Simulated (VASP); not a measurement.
These are LDA (Ceperley-Alder, Perdew-Zunger), VASP's LDA PAW potentials (set 64) (plane waves; VASP) values and carry that method's errors.

VASP ran on this input.

**KPOINTS**
```
Regular mesh
0
Gamma
  6 6 6
```

### POSCAR
```
ZrNi5
1
    0.0000000000     3.2460430000     3.2460430000
    3.2460430000     0.0000000000     3.2460430000
    3.2460430000     3.2460430000     0.0000000000
Zr Ni
1 5
Direct
  0.0000000000   0.0000000000   0.0000000000
  0.2500000000   0.2500000000   0.2500000000
  0.6234700000   0.6234700000   0.6234700000
  0.1295900000   0.6234700000   0.6234700000
  0.6234700000   0.6234700000   0.1295900000
  0.6234700000   0.1295900000   0.6234700000
```

**INCAR**
```
SYSTEM = ZrNi5
PREC = Accurate
ENCUT = 300
EDIFF = 1E-6
NELM = 100
ALGO = Normal
LREAL = .FALSE.
LASPH = .TRUE.
ISMEAR = 0
SIGMA = 0.272
LMAXMIX = 4
LWAVE = .FALSE.
LCHARG = .FALSE.
ISIF = 2
ISPIN = 2
LORBIT = 11
```

POTCAR, in this order: Zr_sv Ni (LDA.64 set). Program: vasp_std. The INCAR's line for the spin-polarised start is left out here.

The resulting files:

### OSZICAR
```
       N       E                     dE             d eps       ncg     rms          rms(c)
DAV:   1     0.421769416061E+03    0.42177E+03   -0.19867E+04  2432   0.152E+03
DAV:   2    -0.160314324290E+02   -0.43780E+03   -0.42131E+03  2438   0.379E+02
DAV:   3    -0.487596832975E+02   -0.32728E+02   -0.30803E+02  2636   0.128E+02
DAV:   4    -0.506485338737E+02   -0.18889E+01   -0.18747E+01  3798   0.244E+01
DAV:   5    -0.506818170121E+02   -0.33283E-01   -0.33237E-01  3008   0.328E+00    0.326E+01
DAV:   6    -0.546215183750E+02   -0.39397E+01   -0.10762E+02  2738   0.139E+02    0.321E+01
DAV:   7    -0.444083849938E+02    0.10213E+02   -0.33218E+01  2930   0.771E+01    0.798E+00
DAV:   8    -0.450601824377E+02   -0.65180E+00   -0.73559E+00  3570   0.307E+01    0.894E+00
DAV:   9    -0.449155138884E+02    0.14467E+00   -0.38197E+00  3280   0.400E+01    0.100E+01
DAV:  10    -0.445518655910E+02    0.36365E+00   -0.31189E+00  3296   0.204E+01    0.323E+00
DAV:  11    -0.445261285826E+02    0.25737E-01   -0.14855E-01  3002   0.406E+00    0.213E+00
DAV:  12    -0.444980471332E+02    0.28081E-01   -0.47409E-02  3994   0.316E+00    0.705E-01
DAV:  13    -0.444967602411E+02    0.12869E-02   -0.10648E-02  3186   0.972E-01    0.301E-01
DAV:  14    -0.444966552530E+02    0.10499E-03   -0.92843E-04  2888   0.263E-01    0.196E-01
DAV:  15    -0.444964595822E+02    0.19567E-03   -0.60939E-04  3928   0.318E-01    0.439E-02
DAV:  16    -0.444964737643E+02   -0.14182E-04   -0.15188E-04  3666   0.116E-01    0.397E-02
DAV:  17    -0.444964690885E+02    0.46759E-05   -0.46719E-05  2942   0.100E-01    0.130E-02
DAV:  18    -0.444964695438E+02   -0.45537E-06   -0.34981E-06  1956   0.198E-02
   1 F= -.44496470E+02 E0= -.44378702E+02  d E =-.235535E+00  mag=     0.0007
```

**OUTCAR**
```
------------------------ aborting loop because EDIFF is reached ----------------------------------------
  FORCE on cell =-STRESS in cart. coord.  units (eV):
  Direction    XX          YY          ZZ          XY          YZ          ZX
  --------------------------------------------------------------------------------------
  Total        2.2506108      2.2506108      2.2506108      0.0000000      0.0000000      0.0000000
  in kB       52.7130552     52.7130552     52.7130552      0.0000000      0.0000000      0.0000000
  external PRESSURE =      52.7130552 kB  Pullay stress =       0.0000000 kB
  volume of cell :       68.41
      direct lattice vectors                 reciprocal lattice vectors
     0.000000000  3.246043000  3.246043000    -0.154033696  0.154033696  0.154033696
     3.246043000  0.000000000  3.246043000     0.154033696 -0.154033696  0.154033696
     3.246043000  3.246043000  0.000000000     0.154033696  0.154033696 -0.154033696
 POSITION                                       TOTAL-FORCE (eV/Angst)
 -----------------------------------------------------------------------------------
      0.00000      0.00000      0.00000        -0.000000     -0.000000     -0.000000
      1.62302      1.62302      1.62302        -0.000000     -0.000000     -0.000000
      4.04762      4.04762      4.04762         0.143479      0.143479      0.143479
      4.04762      2.44447      2.44447         0.143479     -0.143479     -0.143479
      2.44447      2.44447      4.04762        -0.143479     -0.143479      0.143479
      2.44447      4.04762      2.44447        -0.143479      0.143479     -0.143479
 -----------------------------------------------------------------------------------
    total drift:                               -0.000002     -0.000002     -0.000003
  FREE ENERGIE OF THE ION-ELECTRON SYSTEM (eV)
  ---------------------------------------------------
  free  energy   TOTEN  =       -44.4964695438 eV

  energy  without entropy=      -44.2609341190  energy(sigma->0) =      -44.37870183

 total charge

# of ion       s       p       d       tot
------------------------------------------
    1        2.216   6.011   1.675   9.902
    2        0.473   0.410   8.366   9.249
    3        0.599   0.612   8.405   9.616
    4        0.599   0.612   8.405   9.616
    5        0.599   0.612   8.405   9.616
    6        0.599   0.612   8.405   9.616
--------------------------------------------------
tot          5.086   8.868  43.660  57.613

 magnetization (x)

# of ion       s       p       d       tot
------------------------------------------
    1       -0.000  -0.000  -0.000  -0.000
    2        0.000  -0.000   0.001   0.001
    3        0.000  -0.000   0.000   0.000
    4        0.000  -0.000   0.000   0.000
    5        0.000  -0.000   0.000   0.000
    6        0.000  -0.000   0.000   0.000
--------------------------------------------------
tot          0.000  -0.000   0.002   0.002
```
(Selected blocks of OUTCAR.)

At this cut-off the stress carries a Pulay error, which pulls relaxed volumes low. The run has a spin-polarised start.

The structure comes from a computed database's ZrNi5 entry (F-43m), with its cell scaled: it is compressed here, hence the large positive pressure. How it stands against other phases isn't given here. The cell was not relaxed at this level. The run is one of a series of settings (GGA removed, POTCAR Zr_sv Ni (LDA.64 set) against the base run), some of them coarse on purpose.
